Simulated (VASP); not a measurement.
Calculation: vdW-DF2, VASP's PBE PAW potentials (set 64) (plane waves; VASP 6.6.1).

VASP input:

**POSCAR**
```
InSb
1.0
  0.0000000000   3.4202034091   3.4202034091
  3.4202034091   0.0000000000   3.4202034091
  3.4202034091   3.4202034091   0.0000000000
In Sb
1 1
direct
  0.0000000000   0.0000000000   1.0000000000
  0.2500000000   0.2500000000   0.2500000000
```

KPOINTS:
```
k-points along high-symmetry lines
15
Line-mode
Reciprocal
  0.000000   0.000000   0.000000 ! GAMMA
 -0.500000  -0.500000   0.000000 ! X

 -0.500000  -0.500000   0.000000 ! X
 -0.375000  -0.375000   0.250000 ! U

 -0.375000  -0.000000   0.375000 ! K
  0.000000   0.000000   0.000000 ! GAMMA

  0.000000   0.000000   0.000000 ! GAMMA
  0.000000   0.000000   0.500000 ! L

  0.000000   0.000000   0.500000 ! L
 -0.500000  -0.250000   0.250000 ! W

 -0.500000  -0.250000   0.250000 ! W
 -0.500000  -0.500000   0.000000 ! X
```

### INCAR
```
SYSTEM = InSb
PREC = Accurate
ENCUT = 520
EDIFF = 1E-7
NELM = 100
ALGO = Normal
LREAL = .FALSE.
LASPH = .TRUE.
ISMEAR = 0
SIGMA = 0.05
GGA = ML
ZAB_VDW = -1.8867
LUSE_VDW = .TRUE.
AGGAC = 0.0
LMAXMIX = 4
LWAVE = .FALSE.
LCHARG = .FALSE.
LORBIT = 11
ICHARG = 11
```

POTCAR, in this order: In_d Sb (PBE.64 set). Program: vasp_std. Read from the step before: CHGCAR.

Output

File OSZICAR:
```
       N       E                     dE             d eps       ncg     rms          rms(c)
DAV:   1     0.115201834400E+03    0.11520E+03   -0.79965E+03  2340   0.132E+03
DAV:   2     0.738604049626E+01   -0.10782E+03   -0.10521E+03  2430   0.295E+02
DAV:   3    -0.719981442664E-01   -0.74580E+01   -0.73448E+01  3090   0.864E+01
DAV:   4    -0.280774841302E+00   -0.20878E+00   -0.20786E+00  2764   0.173E+01
DAV:   5    -0.290992192058E+00   -0.10217E-01   -0.10217E-01  3423   0.309E+00
DAV:   6    -0.291243618766E+00   -0.25143E-03   -0.25143E-03  2928   0.434E-01
DAV:   7    -0.291252993371E+00   -0.93746E-05   -0.93745E-05  3518   0.819E-02
DAV:   8    -0.291253130561E+00   -0.13719E-06   -0.13717E-06  2877   0.104E-02
DAV:   9    -0.291253133164E+00   -0.26032E-08   -0.27572E-08  1963   0.192E-03
   1 F= -.29125313E+00 E0= -.28954433E+00  d E =-.341761E-02
```

### OUTCAR
```
 val. band max:        3.5854741887   @ k =   0.0000   0.0000   0.0000

 cond. band min:       3.6516261028   @ k =   0.0000   0.0000   0.0357



 k-point     1 :       0.0000    0.0000    0.0000
  band No.  band energies     occupation
      1     -10.8639      2.00000
      2     -10.8639      2.00000
      3     -10.8639      2.00000
      4     -10.8124      2.00000
      5     -10.8124      2.00000
      6      -6.2984      2.00000
      7       2.2416      2.00000
      8       3.5855      1.46122
      9       3.5855      1.46122
     10       3.5855      1.46120
     11       6.4915      0.00000
     12       6.4915      0.00000
     13       6.4915      0.00000

 k-point     2 :      -0.0357   -0.0357    0.0000
  band No.  band energies     occupation
      1     -10.8644      2.00000
      2     -10.8636      2.00000
      3     -10.8636      2.00000
      4     -10.8125      2.00000
      5     -10.8124      2.00000
      6      -6.2864      2.00000
      7       2.1074      2.00000
      8       3.5438      1.92717
      9       3.5438      1.92716
     10       3.7159      0.00211
     11       6.4395      0.00000
     12       6.5498      0.00000
     13       6.5498      0.00000

 k-point     3 :      -0.0714   -0.0714    0.0000
  band No.  band energies     occupation
      1     -10.8660      2.00000
      2     -10.8628      2.00000
      3     -10.8628      2.00000
      4     -10.8128      2.00000
      5     -10.8122      2.00000
      6      -6.2507      2.00000
      7       1.7996      2.00000
      8       3.4288      2.00000
      9       3.4288      2.00000
     10       4.0094      0.00000
     11       6.3045      0.00000
     12       6.7144      0.00000
     13       6.7144      0.00000

 k-point     4 :      -0.1071   -0.1071    0.0000
  band No.  band energies     occupation
      1     -10.8686      2.00000
      2     -10.8615      2.00000
      3     -10.8615      2.00000
      4     -10.8132      2.00000
...
```

The density is held fixed in this step, so its total energy and stress have no physical meaning. Unless said otherwise, spin-orbit coupling is left out, though it shifts the bands of the heavy elements here.

The compound is InSb in the zinc blende structure. It was relaxed first, which changed the volume by +18 %. The band edges printed at the top of OUTCAR don't bound a gap: at Γ three partly filled bands meet at 3.5855 eV, so the gap is zero at this level, whereas real InSb is a narrow-gap semiconductor.
